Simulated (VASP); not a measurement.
Given:

```
CELL_PARAMETERS angstrom
      7.14656     0.00000     0.00000
      0.00000     7.14656     0.00000
      0.00000     0.00000     7.14656
ATOMIC_POSITIONS crystal
  C  0.50000 0.00000 0.00000
  C  0.62500 0.12500 0.12500
  C  0.75000 0.25000 0.00000
  C  0.87500 0.37500 0.12500
  C  0.75000 0.00000 0.25000
  C  0.87500 0.12500 0.37500
  C  0.00000 0.00000 0.00000
  C  0.12500 0.12500 0.12500
  C  0.25000 0.25000 0.00000
  C  0.37792 0.38136 0.12643
  C  0.50000 0.50000 0.00000
  C  0.62216 0.62562 0.13149
  C  0.75000 0.75000 0.00000
  C  0.87500 0.87500 0.12500
  C  0.25000 0.00000 0.25000
  C  0.37227 0.11994 0.38166
  C  0.49311 0.25553 0.24796
  C  0.63099 0.37361 0.37456
  C  0.74926 0.50572 0.25200
  C  0.87135 0.62747 0.37401
  C  0.50000 0.00000 0.50000
  C  0.62951 0.12693 0.63197
  C  0.75038 0.24643 0.49339
  C  0.87767 0.37215 0.62879
  C  0.75000 0.00000 0.75000
  C  0.87500 0.12500 0.87500
  C  0.00000 0.50000 0.00000
  C  0.12500 0.62500 0.12500
  C  0.25000 0.75000 0.00000
  C  0.37500 0.87500 0.12500
  C  0.00000 0.25000 0.25000
  C  0.12125 0.37912 0.37263
  C  0.24337 0.50652 0.25628
  C  0.38028 0.62782 0.37044
  C  0.50427 0.74842 0.25296
  C  0.62205 0.86934 0.37734
  C  0.00000 0.00000 0.50000
  C  0.12500 0.12500 0.62500
  C  0.24954 0.24481 0.50059
  C  0.37053 0.37374 0.62714
  C  0.61866 0.62441 0.61959
  C  0.75234 0.74523 0.50370
  C  0.87500 0.87500 0.62500
  C  0.25000 0.00000 0.75000
  C  0.37500 0.12500 0.87500
  C  0.50191 0.24640 0.75389
  C  0.61898 0.37874 0.87410
  C  0.75656 0.50381 0.74771
  C  0.87500 0.62500 0.87500
  C  0.00000 0.75000 0.25000
  C  0.12500 0.87500 0.37500
  C  0.00000 0.50000 0.50000
  C  0.13073 0.61865 0.62588
  C  0.25610 0.74468 0.49990
  C  0.37822 0.88047 0.61810
  C  0.00000 0.25000 0.75000
  C  0.12500 0.37500 0.87500
  C  0.24743 0.50185 0.74599
  C  0.37523 0.62668 0.87109
  C  0.49859 0.75340 0.74782
  C  0.62500 0.87500 0.87500
  C  0.00000 0.75000 0.75000
  C  0.12500 0.87500 0.87500
  B  0.49418 0.50123 0.50318
```
Cell charge +2.

All values below come from PBE GGA, VASP's PBE PAW potentials (set 64) (plane waves; VASP). Settings: PREC = Normal, LREAL = Auto, ISYM = 0, NELECT = 253.0, EDIFF = 1E-5, 400 eV cut-off, 1×1×1 Γ-centred mesh, Gaussian smearing of 0.050 eV, potentials C B. Starting moments (MAGMOM): 64*0.0156. The cell's moment is fixed (NUPDOWN = 1).

At this cut-off the stress carries a Pulay error, which pulls relaxed volumes low. The cell is charged, with a uniform compensating background, so its pressure depends on the arbitrary zero of the potential and isn't a physical pressure of the defect cell. The supercell is sampled at Γ alone, which is coarse: total energies, pressure and levels can be off, energies of defects by several tenths of an eV.

### Question
The ions are relaxed. Which structure does the run end with?

### Answer

```
CELL_PARAMETERS angstrom
      7.14656     0.00000     0.00000
      0.00000     7.14656     0.00000
      0.00000     0.00000     7.14656
ATOMIC_POSITIONS crystal
  C  0.49918 0.00038 0.00168
  C  0.62594 0.12416 0.12294
  C  0.74937 0.25036 0.00131
  C  0.87640 0.37461 0.12282
  C  0.74931 0.00024 0.25146
  C  0.87609 0.12437 0.37321
  C  0.99944 0.00031 0.00139
  C  0.12556 0.12511 0.12387
  C  0.24947 0.25034 0.00158
  C  0.37549 0.37517 0.12393
  C  0.49949 0.50029 0.00141
  C  0.62520 0.62491 0.12386
  C  0.74939 0.75025 0.00157
  C  0.87541 0.87492 0.12387
  C  0.24953 0.00043 0.25141
  C  0.37552 0.12502 0.37441
  C  0.49974 0.25049 0.25171
  C  0.63001 0.37078 0.36866
  C  0.74930 0.49985 0.25160
  C  0.87553 0.62487 0.37430
  C  0.49946 0.00028 0.50133
  C  0.62504 0.12520 0.62394
  C  0.74904 0.25061 0.50140
  C  0.87527 0.37529 0.62393
  C  0.74943 0.00052 0.75137
  C  0.87541 0.12506 0.87368
  C  0.99930 0.50033 0.00170
  C  0.12469 0.62518 0.12296
  C  0.24947 0.75027 0.00129
  C  0.37534 0.87592 0.12283
  C  0.99947 0.25041 0.25146
  C  0.12546 0.37523 0.37441
  C  0.24914 0.50089 0.25127
  C  0.37199 0.62884 0.36870
  C  0.49863 0.75071 0.25113
  C  0.62517 0.87508 0.37434
  C  0.99933 0.00039 0.50199
  C  0.12461 0.12411 0.62365
  C  0.24820 0.24916 0.50286
  C  0.37209 0.37095 0.62616
  C  0.62987 0.62880 0.62617
  C  0.75036 0.75133 0.50276
  C  0.87643 0.87593 0.62366
  C  0.24939 0.00006 0.75145
  C  0.37540 0.12441 0.87435
  C  0.49850 0.24937 0.75245
  C  0.62498 0.37536 0.87355
  C  0.75006 0.50096 0.75218
  C  0.87601 0.62515 0.87434
  C  0.99937 0.75019 0.25142
  C  0.12510 0.87537 0.37331
  C  0.99940 0.50028 0.50131
  C  0.12574 0.62469 0.62386
  C  0.24934 0.75039 0.50138
  C  0.37560 0.87471 0.62389
  C  0.99917 0.25026 0.75139
  C  0.12510 0.37482 0.87415
  C  0.24847 0.49978 0.75240
  C  0.37573 0.62464 0.87344
  C  0.49978 0.75096 0.75213
  C  0.62574 0.87534 0.87415
  C  0.99961 0.75033 0.75144
  C  0.12554 0.87490 0.87373
  B  0.49826 0.50075 0.50430
```
Cell charge +2. The cell ends with 1.00 μB, on the first 30 sites 0.01 0.01 0.01 0.01 0.01 0.01 0.01 0.01 0.01 0.01 0.01 0.01 0.01 0.01 0.01 0.01 0.01 0.01 0.01 0.01 0.01 0.01 0.01 0.01 0.01 0.01 0.01 0.02 0.01 0.02 μB.

### Question
How much energy does the relaxation gain?

### Answer
The energy (σ→0) changes by -31.4 meV/atom, in 14 ionic steps. The start has atoms around the boron shifted irregularly off their lattice sites, so the gain includes undoing these shifts and isn't the defect's relaxation energy from ideal sites.

```json
[
 {"step": "1", "E(σ→0) (eV)": "-591.0359", "max force (eV/Å)": "4.333", "pressure (GPa)": "-11.42", "volume (Å³)": "365.00"},
 {"step": "2", "E(σ→0) (eV)": "-588.6955", "max force (eV/Å)": "5.885", "pressure (GPa)": "-9.19", "volume (Å³)": "365.00"},
 {"step": "3", "E(σ→0) (eV)": "-592.8476", "max force (eV/Å)": "1.105", "pressure (GPa)": "-12.32", "volume (Å³)": "365.00"},
 {"step": "4", "E(σ→0) (eV)": "-592.6537", "max force (eV/Å)": "1.312", "pressure (GPa)": "-11.87", "volume (Å³)": "365.00"},
 {"step": "5", "E(σ→0) (eV)": "-592.9908", "max force (eV/Å)": "0.419", "pressure (GPa)": "-12.26", "volume (Å³)": "365.00"},
 {"step": "6", "E(σ→0) (eV)": "-593.0133", "max force (eV/Å)": "0.468", "pressure (GPa)": "-12.30", "volume (Å³)": "365.00"},
 {"step": "7", "E(σ→0) (eV)": "-593.0298", "max force (eV/Å)": "0.303", "pressure (GPa)": "-12.30", "volume (Å³)": "365.00"},
 {"step": "8", "E(σ→0) (eV)": "-593.0397", "max force (eV/Å)": "0.124", "pressure (GPa)": "-12.29", "volume (Å³)": "365.00"},
 {"step": "9", "E(σ→0) (eV)": "-593.0400", "max force (eV/Å)": "0.115", "pressure (GPa)": "-12.29", "volume (Å³)": "365.00"},
 {"step": "10", "E(σ→0) (eV)": "-593.0427", "max force (eV/Å)": "0.077", "pressure (GPa)": "-12.27", "volume (Å³)": "365.00"},
 {"step": "11", "E(σ→0) (eV)": "-593.0431", "max force (eV/Å)": "0.058", "pressure (GPa)": "-12.28", "volume (Å³)": "365.00"},
 {"step": "12", "E(σ→0) (eV)": "-593.0438", "max force (eV/Å)": "0.047", "pressure (GPa)": "-12.28", "volume (Å³)": "365.00"},
 {"step": "13", "E(σ→0) (eV)": "-593.0439", "max force (eV/Å)": "0.035", "pressure (GPa)": "-12.28", "volume (Å³)": "365.00"},
 {"step": "14", "E(σ→0) (eV)": "-593.0441", "max force (eV/Å)": "0.021", "pressure (GPa)": "-12.28", "volume (Å³)": "365.00"}
]
```

The cell is a supercell with a defect, built from C (diamond): B_C, charge +2. Boron is an acceptor in diamond, so this charge puts holes in the host's valence band, spread over the cell, and isn't a true charge state of the defect.
